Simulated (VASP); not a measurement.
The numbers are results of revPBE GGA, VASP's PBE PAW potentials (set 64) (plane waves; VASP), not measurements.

VASP input:

File KPOINTS:
```
Automatic mesh
0
Gamma
6 6 6
0 0 0
```

**INCAR**
```
ALGO  =  Normal
EDIFF  =  1E-6
EDIFFG  =  -0.02
ENCUT  =  520
GGA  =  RE
IBRION  =  2
ISIF  =  3
ISMEAR  =  1
LASPH  =  .TRUE.
LCHARG  =  .FALSE.
LMAXMIX  =  4
LREAL  =  .FALSE.
LWAVE  =  .FALSE.
NELM  =  100
NSW  =  60
PREC  =  Accurate
SIGMA  =  0.1
SYSTEM  =  Ag2O
```

**POSCAR**
```
Ag2O
1
    4.8718082694    -0.0000000000    -0.0000000000
   -0.0000000000     4.8718082694    -0.0000000000
    0.0000000000    -0.0000000000     4.8718082694
Ag O
4 2
Direct
  0.7500000000   0.2500000000   0.7500000000
  0.2500000000   0.7500000000   0.7500000000
  0.7500000000   0.7500000000   0.2500000000
  0.2500000000   0.2500000000   0.2500000000
  0.0000000000   0.0000000000   0.0000000000
  0.5000000000   0.5000000000   0.5000000000
```

POTCAR, in this order: Ag O (PBE.64 set). Program: vasp_std.

The resulting files:

**OSZICAR**
```
       N       E                     dE             d eps       ncg     rms          rms(c)
DAV:   1     0.385398886262E+03    0.38540E+03   -0.28601E+04  1320   0.161E+03
DAV:   2     0.963721013274E+00   -0.38444E+03   -0.37316E+03  1440   0.358E+02
DAV:   3    -0.230388698457E+02   -0.24003E+02   -0.23701E+02  1518   0.853E+01
DAV:   4    -0.233735696279E+02   -0.33470E+00   -0.33392E+00  1430   0.109E+01
DAV:   5    -0.233771605648E+02   -0.35909E-02   -0.35886E-02  1549   0.109E+00    0.185E+01
DAV:   6    -0.197116801513E+02    0.36655E+01   -0.25749E+01  1629   0.351E+01    0.111E+01
DAV:   7    -0.193478887591E+02    0.36379E+00   -0.25346E+00  1507   0.127E+01    0.771E+00
DAV:   8    -0.194408812224E+02   -0.92992E-01   -0.14792E+00  1364   0.671E+00    0.356E+00
DAV:   9    -0.193345691688E+02    0.10631E+00   -0.32311E-01  1526   0.347E+00    0.780E-01
DAV:  10    -0.193331147802E+02    0.14544E-02   -0.27573E-02  1343   0.939E-01    0.252E-01
DAV:  11    -0.193330056866E+02    0.10909E-03   -0.12232E-03  1589   0.196E-01    0.113E-01
DAV:  12    -0.193330813165E+02   -0.75630E-04   -0.19314E-04  1350   0.989E-02    0.179E-02
DAV:  13    -0.193330799808E+02    0.13357E-05   -0.23065E-05  1832   0.393E-02    0.123E-02
DAV:  14    -0.193330820573E+02   -0.20766E-05   -0.72180E-06  1336   0.147E-02    0.742E-03
DAV:  15    -0.193330816639E+02    0.39349E-06   -0.28817E-06  1241   0.101E-02
   1 F= -.19333082E+02 E0= -.19333251E+02  d E =-.193331E+02
```

**OUTCAR**
```
------------------------ aborting loop because EDIFF is reached ----------------------------------------
  FORCE on cell =-STRESS in cart. coord.  units (eV):
  Direction    XX          YY          ZZ          XY          YZ          ZX
  --------------------------------------------------------------------------------------
  Total        0.0062625      0.0062625      0.0062625     -0.0000000     -0.0000000      0.0000000
  in kB        0.0867735      0.0867735      0.0867735     -0.0000000     -0.0000000      0.0000000
  external PRESSURE =       0.0867735 kB  Pullay stress =       0.0000000 kB
  volume of cell :      115.63
      direct lattice vectors                 reciprocal lattice vectors
     4.871808269  0.000000000  0.000000000     0.205262593  0.000000000  0.000000000
     0.000000000  4.871808269  0.000000000     0.000000000  0.205262593  0.000000000
     0.000000000  0.000000000  4.871808269     0.000000000  0.000000000  0.205262593
  FREE ENERGIE OF THE ION-ELECTRON SYSTEM (eV)
  ---------------------------------------------------
  free  energy   TOTEN  =       -19.3330816639 eV

  energy  without entropy=      -19.3335882128  energy(sigma->0) =      -19.33325051

 reached required accuracy - stopping structural energy minimisation
```
(Selected blocks of OUTCAR.)

The compound is Ag2O in the cuprite structure. It was relaxed first, which changed the volume by +9 %. The start is the result of an earlier pass.
